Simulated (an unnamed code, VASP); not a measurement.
**TaO2 in VASP and in the unnamed code**

```
Ta O
1.0
     2.96584    0.00000    0.00000
    -1.48292    2.56850    0.00000
     0.00000    0.00000   32.00000
Ta O
1 2
Direct
  0.00000 0.00000 0.50000
  0.33333 0.66667 0.53699
  0.33333 0.66667 0.46301
```

The cell was built by a generator and needn't be a form met in nature.

Alike in both runs: functional PBE; dispersion D3(BJ); k mesh 9 × 9 × 1; occupations gaussian, width 0.1 eV; no spin polarisation.

The unnamed code relaxed the structure, and its values are those at the end. VASP's run is a single point on that final structure, the one shown.

|  | VASP | unnamed code |
| --- | --- | --- |
| version | VASP 6.6.1 | unnamed code |
| potentials or method | VASP PAW PBE potentials, release 64 (Ta_pv, O) | scalar-relativistic, plane waves, PAW |
| plane-wave cutoff (eV) | 520 | 420 |
| valence electrons in the cell | 23 | 25 |

```csv
,VASP,unnamed code,unnamed code less VASP
gap on the k mesh at the Fermi level (eV),none,none,-
rms of the force components (eV/Å),0.041,0.000,-0.0408
```

A gap of «none» marks a metal or a gap that the smearing closes. The two sets of potentials don't hold the same shells in valence.

Caveats: an odd number of electrons without spin polarisation forces a metal; a magnetic or distorted state may lie lower. Spin-orbit coupling is left out, which matters for the levels of Ta.

Time and hardware:

|  | VASP | unnamed code |
| --- | --- | --- |
| wall time | not given | 30 s |
| run on | 1 core | 1 thread |
| processor | Intel Xeon Platinum 8259CL (Skylake/Cascade Lake) | Intel Xeon 6975P-C (Granite Rapids) |
| launch command | `mpirun -np 1 vasp_std > vasp.out` | `dft run input.yaml --threads 1 --pin off --max-ram 3072MiB --backend cpu --events-out ev --progress --plain --runs-dir out` |

Each time is that of a single run on a host shared with other jobs, which can slow it. The unnamed code's time covers its whole relaxation, of 9 steps. The unnamed code was a development build. These times show the scale of the cost.
